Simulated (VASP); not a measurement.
# Si2MoPt3N4 (an interface model) in VASP: relaxation of the atoms with PBE+D3(BJ)

Aim: the relaxation of the atoms of Si2MoPt3N4 (an interface model) with PBE+D3(BJ).

Everything below comes from runs of VASP 6.6.1. Logs are shortened: lines on timing, memory, paths and dates and some standing lists are left out, and cuts for length are marked.

**1. The crystal as given**

The cell holds a interface, 10 atoms: a = 2.776 Å, b = 2.776 Å, c = 28.433 Å, α = 90.00°, β = 90.00°, γ = 120.00°.

The cell was built by a generator and needn't be a form met in nature.

**2. Relaxation of the atoms, PBE+D3(BJ)**

INCAR reads:

```
SYSTEM = Si2MoPt3N4
ALGO = Fast
DIPOL = 0.5 0.5 0.539
EDIFF = 1E-6
EDIFFG = -0.02
ENCUT = 520
GGA = PE
IBRION = 2
IDIPOL = 3
ISIF = 2
ISMEAR = 1
IVDW = 12
KPAR = 4
LASPH = .TRUE.
LCHARG = .FALSE.
LDIPOL = .TRUE.
LREAL = .FALSE.
LWAVE = .FALSE.
NELM = 120
NSW = 90
PREC = Accurate
SIGMA = 0.1
```

KPOINTS reads:

```
k-points
0
G
  14 14 1
  0 0 0
```

POSCAR reads:

```
Si2MoPt3N4
1.0
    2.7760588100      0.0000000000      0.0000000000
   -1.3880294100      2.4041373900      0.0000000000
    0.0000000000      0.0000000000     28.4332588800
Pt N Si Mo
3 4 2 1
Selective dynamics
Direct
    0.0000000000      0.0000000000      0.2461905600  F F F
    0.6666670000      0.3333330000      0.3259081000  T T T
    0.3333330000      0.6666670000      0.4056256400  T T T
    0.3333330000      0.6666670000      0.5076188700  T T T
    1.0000000000      0.0000000000      0.5867515600  T T T
    1.0000000000      0.0000000000      0.6746767600  T T T
    0.3333330000      0.6666670000      0.7538094400  T T T
    1.0000000000      0.0000000000      0.5252039200  T T T
    1.0000000000      0.0000000000      0.7362244000  T T T
    0.6666660000      0.3333340000      0.6307141600  T T T
```

Potentials or basis: VASP PAW PBE potentials, release 64 (Pt, N, Si, Mo_sv).

Launch:

```bash
> cat potpaw_PBE.64/Pt/POTCAR potpaw_PBE.64/N/POTCAR potpaw_PBE.64/Si/POTCAR potpaw_PBE.64/Mo_sv/POTCAR > POTCAR
> mpirun -np 4 vasp_std > vasp.out
```

OUTCAR:

```text
SYSTEM = Si2MoPt3N4
   EDIFF = 1E-6
   EDIFFG = -0.02
   ENCUT = 520
   GGA = PE
   IBRION = 2
   ISIF = 2
   ISMEAR = 1
   IVDW = 12
   LASPH = .TRUE.
   LREAL = .FALSE.
   NELM = 120
   NSW = 90
   PREC = Accurate
 IVDW          = 12

 ion  position               nearest neighbor table
   1  0.000  0.000  0.246-   2 2.78   2 2.78   2 2.78
   2  0.667  0.333  0.326-   3 2.78   3 2.78   1 2.78   1 2.78   1 2.78   3 2.78
   3  0.333  0.667  0.406-   2 2.78   2 2.78   2 2.78
   4  0.333  0.667  0.508-   8 1.68   8 1.68   8 1.68
   5  0.000  0.000  0.587-   8 1.75  10 2.03  10 2.03  10 2.03
   6  0.000  0.000  0.675-   9 1.75  10 2.03  10 2.03  10 2.03
   7  0.333  0.667  0.754-   9 1.68   9 1.68   9 1.68
   8  0.000  0.000  0.525-   4 1.68   4 1.68   4 1.68   5 1.75
   9  0.000  0.000  0.736-   7 1.68   7 1.68   7 1.68   6 1.75
  10  0.667  0.333  0.631-   5 2.03   6 2.03   5 2.03   6 2.03   5 2.03   6 2.03

  LATTYP: Found a hexagonal cell.
 ALAT       =     2.7760588100
 C/A-ratio  =    10.2423114300

  Lattice vectors:

 A1 = (   2.7760588100,   0.0000000000,   0.0000000000)
 A2 = (  -1.3880294100,   2.4041373900,   0.0000000000)
 A3 = (   0.0000000000,   0.0000000000,  28.4332588800)

Analysis of symmetry for initial positions (statically):
=====================================================================
 Subroutine PRICEL returns:
 Original cell was already a primitive cell.

 Routine SETGRP: Setting up the symmetry group for a
 hexagonal supercell.

 Subroutine GETGRP returns: Found  6 space group operations
 (whereof  6 operations were pure point group operations)
 out of a pool of 24 trial point group operations.

The static configuration has the point symmetry C_3v.

Analysis of symmetry for dynamics (positions and initial velocities):
=====================================================================
 Subroutine PRICEL returns:
 Original cell was already a primitive cell.

 Routine SETGRP: Setting up the symmetry group for a
 hexagonal supercell.

 Subroutine GETGRP returns: Found  6 space group operations
 (whereof  6 operations were pure point group operations)
 out of a pool of 24 trial point group operations.

The dynamic configuration has the point symmetry C_3v.

Analysis of constrained symmetry for selective dynamics:
=====================================================================
 Subroutine PRICEL returns:
 Original cell was already a primitive cell.

 Routine SETGRP: Setting up the symmetry group for a
 hexagonal supercell.

 Subroutine GETGRP returns: Found  6 space group operations
 (whereof  6 operations were pure point group operations)
 out of a pool of 24 trial point group operations.

The constrained configuration has the point symmetry C_3v.

 Subroutine INISYM returns: Found  6 space group operations
 (whereof  6 operations are pure point group operations),
 and found     1 'primitive' translations

----------------------------------------------------------------------------------------

                                     Primitive cell

  volume of cell :     189.7643

  direct lattice vectors                    reciprocal lattice vectors
     2.776058810  0.000000000  0.000000000     0.360222916  0.207974804  0.000000000
    -1.388029410  2.404137390  0.000000000     0.000000000  0.415949606  0.000000000
     0.000000000  0.000000000 28.433258880     0.000000000  0.000000000  0.035170080

  length of vectors
     2.776058810  2.776058759 28.433258880     0.415949598  0.415949606  0.035170080

  position of ions in fractional coordinates (direct lattice)
     0.000000000  0.000000000  0.246190560
     0.666667000  0.333333000  0.325908100
     0.333333000  0.666667000  0.405625640
     0.333333000  0.666667000  0.507618870
     0.000000000  0.000000000  0.586751560
     0.000000000  0.000000000  0.674676760
     0.333333000  0.666667000  0.753809440
     0.000000000  0.000000000  0.525203920
     0.000000000  0.000000000  0.736224400
     0.666666000  0.333334000  0.630714160

  ion indices of the primitive-cell ions
   primitive index   ion index
[... 84 lines left out ...]
   NSW    =     90    number of steps for IOM
   IBRION =      2    ionic relax: 0-MD 1-quasi-New 2-CG
   NFREE  =      1    steps in history (QN), initial steepest desc. (CG)
   ISIF   =      2    stress and relaxation
   ISYM   =      2    0-nonsym 1-usesym 2-fastsym
   POTIM  = 0.5000    time-step for ionic-motion
   TEBEG  =    0.0;   TEEND  =   0.0 temperature during run
   PSTRESS=    0.0 pullay stress
   NELECT =      72.0000    total number of electrons
   NUPDOWN=      -1.0000    fix difference up-down
   EMIN   =  10.00;   EMAX   =-10.00  energy-range for DOS
   EFERMI =   0.00;   METHOD = LEGACY
   ISMEAR =     1;   SIGMA  =   0.10  broadening in eV -4-tet -1-fermi 0-gaus
   EFERMI_NEDOS =   21; number of points for ismear=-14 and -15
   IALGO  =     68    algorithm
   IMIX   =      4    mixing-type and parameters
     AMIX     =   0.40;   BMIX     =  1.00
     AMIX_MAG =   1.60;   BMIX_MAG =  1.00
  volume/ion in A,a.u.               =      18.98       128.06
  Fermi-wavevector in a.u.,A,eV,Ry     =   1.185170  2.239647 19.111137  1.404629
  Thomas-Fermi vector in A             =   2.321370
   LORBIT       =      0    0 simple, 1 ext, 2 COOP (PROOUT), +10 PAW based schemes
   GGA     = PE    functional components
   LHFCALC =     F    Hartree Fock is set to
   AEXX    =    0.0000 exact exchange contribution
   IVDW    =    12    specifies the selected vdW correction
   LEPSILON=     F    determine dielectric tensor
   LRPA    =     F    only Hartree local field effects (RPA)
 conjugate gradient relaxation of ions
 non-spin polarized calculation
 RMM-DIIS sequential band-by-band and
 Methfessel and Paxton  Order N= 1 SIGMA  =   0.10
  energy-cutoff  :      520.00
  volume of cell :      189.76
 maximum number of plane-waves:      5157
 NGX is ok and might be reduce to    24
   NGX = 11   NGY = 11   NGZ =105

--------------------------------------- Ionic step        1  -------------------------------------------

 number of electron      72.0000009 magnetization

 Free energy of the ion-electron system (eV)
  ---------------------------------------------------
  ext. energy  EPLUGINS =         0.00000000
  ---------------------------------------------------
  free energy    TOTEN  =       -77.96338964 eV

  energy without entropy =      -77.96531086  energy(sigma->0) =      -77.96403005

------------------------ aborting loop EDIFF was not reached (unconverged)  ----------------------------

 vacuum level on the upper side and lower side of the slab       (xc-potential included)        -1.093        -0.403

 Edisp (eV)   -3.99251

 E8    (eV) :    -1.6848

  FORCE on cell =-STRESS in cart. coord.  units (eV):
  Direction    XX          YY          ZZ          XY          YZ          ZX
  --------------------------------------------------------------------------------------
  -------------------------------------------------------------------------------------
  Total      14.76876    14.76876    -2.37352    -0.00000     0.00000     0.00000
  in kB     124.69239   124.69239   -20.03962    -0.00000     0.00000     0.00000
  external pressure =       76.45 kB  Pullay stress =        0.00 kB
[... 25 lines left out ...]
  FREE ENERGIE OF THE ION-ELECTRON SYSTEM (eV)
  ---------------------------------------------------
  free  energy   TOTEN  =       -81.9559019999 eV

  energy  without entropy=      -81.9578232235  energy(sigma->0) =      -81.95654241

 dipolmoment           0.000000      0.000000      0.001986 electrons x Angstroem

--------------------------------------- Ionic step        2  -------------------------------------------

 number of electron      72.0000007 magnetization

------------------------ aborting loop because EDIFF is reached ----------------------------------------
[... 85 lines left out ...]
  FREE ENERGIE OF THE ION-ELECTRON SYSTEM (eV)
  ---------------------------------------------------
  free  energy   TOTEN  =       -81.8873554007 eV

  energy  without entropy=      -81.8895697541  energy(sigma->0) =      -81.88809352

 E-fermi :   4.2571     XC(G=0):  -7.9699

 val. band max:        4.2551169620   @ k =   0.1429  -0.0000   0.0000
 cond. band min:       4.2696938621   @ k =   0.2143  -0.0000   0.0000
 fundamental gap:      0.0145769001
 Fermi energy:         4.2570889037

 k-point     1 :       0.0000    0.0000    0.0000
  band No.  band energies     occupation
      1     -58.3054      2.00000
      2     -32.5282      2.00000
      3     -31.8227      2.00000
      4     -31.8226      2.00000
      5     -16.6696      2.00000
      6     -16.0963      2.00000
[... 1093 lines left out ...]
     42       9.0596      0.00000
     43       9.0738      0.00000

[... ionic steps 4 to 24 ...]

--------------------------------------- Ionic step       25  -------------------------------------------

 number of electron      71.9999999 magnetization

------------------------ aborting loop because EDIFF is reached ----------------------------------------
[... 91 lines left out ...]
--------------------------------------- Ionic step       27  -------------------------------------------

 number of electron      71.9999999 magnetization

 dipolmoment           0.000000      0.000000     -0.057258 electrons x Angstroem

 Free energy of the ion-electron system (eV)
  ---------------------------------------------------
  ext. energy  EPLUGINS =         0.00000000
  ---------------------------------------------------
  free energy    TOTEN  =       -77.94638359 eV

  energy without entropy =      -77.94835605  energy(sigma->0) =      -77.94704108

 E-fermi :   4.4751     XC(G=0):  -8.0024

 val. band max:        4.4729444262   @ k =   0.2143  -0.0000   0.0000
 cond. band min:       4.4822232248   @ k =   0.2857   0.0000   0.0000
 fundamental gap:      0.0092787986
 Fermi energy:         4.4751240175

 k-point     1 :       0.0000    0.0000    0.0000
  band No.  band energies     occupation
      1     -58.2090      2.00000
      2     -32.4205      2.00000
      3     -31.7207      2.00000
      4     -31.7207      2.00000
      5     -16.5440      2.00000
      6     -16.3317      2.00000
[... 1093 lines left out ...]
     42       9.0336      0.00000
     43       9.2970      0.00000

------------------------ aborting loop because EDIFF is reached ----------------------------------------

 vacuum level on the upper side and lower side of the slab       (xc-potential included)        -0.877         0.595

 Edisp (eV)   -3.98462

 E8    (eV) :    -1.6810

  FORCE on cell =-STRESS in cart. coord.  units (eV):
  Direction    XX          YY          ZZ          XY          YZ          ZX
  --------------------------------------------------------------------------------------
  -------------------------------------------------------------------------------------
  Total      10.00503    10.00503     0.40735    -0.00000     0.00000    -0.00000
  in kB      84.47228    84.47228     3.43926    -0.00000     0.00000    -0.00000
  external pressure =       57.46 kB  Pullay stress =        0.00 kB
[... 25 lines left out ...]
  FREE ENERGIE OF THE ION-ELECTRON SYSTEM (eV)
  ---------------------------------------------------
  free  energy   TOTEN  =       -81.9310044813 eV

  energy  without entropy=      -81.9329769424  energy(sigma->0) =      -81.93166197

 reached required accuracy - stopping structural energy minimisation

 vacuum level on the upper side and lower side of the slab         8.579        10.079
```

It took 22 min on 4 MPI ranks of Intel Xeon 6975P-C (Granite Rapids), shared host; peak memory 0.52 GiB.

Results:

```yaml
Free_energy: -81.9310 eV
Energy_gained_by_relaxing: -2.5 meV/atom
Ionic_steps: 27
Band_gap_on_the_k_mesh: none (metal or under the smearing width)
Dispersion_energy_per_atom: -0.398 eV
```

The path:
| step | energy change (eV) | largest force (eV/Å) | pressure (GPa) |
| --- | --- | --- | --- |
| 1 | 0.0000 | 2.4295 | 7.64 |
| 2 | 1.1668 | 10.1131 | 8.38 |
| 3 | 0.0685 | 0.7518 | 7.80 |
| 4 | 0.0684 | 0.7357 | 7.79 |
| 5 | 0.0769 | 1.5650 | 7.21 |
| 6 | 0.0541 | 0.4763 | 7.51 |
| 7 | 0.0422 | 0.4905 | 6.97 |
| 8 | 0.0420 | 0.4191 | 7.04 |
| 9 | 0.0322 | 0.3213 | 6.51 |
| 10 | 0.0310 | 0.4631 | 6.24 |
| 11 | 0.0269 | 0.2744 | 5.87 |
| 12 | 0.0268 | 0.2155 | 5.92 |
| 13 | 0.0259 | 0.1428 | 5.86 |
| 14 | 0.0259 | 0.1468 | 5.87 |
| 15 | 0.0257 | 0.1321 | 5.85 |
| 16 | 0.0257 | 0.1191 | 5.84 |
| 17 | 0.0255 | 0.1091 | 5.83 |
| 18 | 0.0254 | 0.0874 | 5.82 |
| 19 | 0.0253 | 0.0779 | 5.81 |
| 20 | 0.0253 | 0.0672 | 5.80 |
| 21 | 0.0252 | 0.0612 | 5.79 |
| 22 | 0.0250 | 0.0494 | 5.75 |
| 23 | 0.0249 | 0.0420 | 5.75 |
| 24 | 0.0249 | 0.0415 | 5.75 |
| 25 | 0.0249 | 0.0424 | 5.75 |
| 26 | 0.0249 | 0.0425 | 5.74 |
| 27 | 0.0249 | 0.0435 | 5.75 |

Final structure:
```
Pt N Si Mo
1.0
     2.77606    0.00000    0.00000
    -1.38803    2.40414    0.00000
     0.00000    0.00000   28.43326
Pt N Si Mo
3 4 2 1
Direct
  0.00000 0.00000 0.24619
  0.66667 0.33333 0.32694
  0.33333 0.66667 0.40783
  0.33333 0.66667 0.50538
  0.00000 0.00000 0.58572
  0.00000 0.00000 0.67585
  0.33333 0.66667 0.75665
  0.00000 0.00000 0.52501
  0.00000 0.00000 0.73675
  0.66667 0.33333 0.63080
```

Spin-orbit coupling is left out, which matters for the levels of Pt.
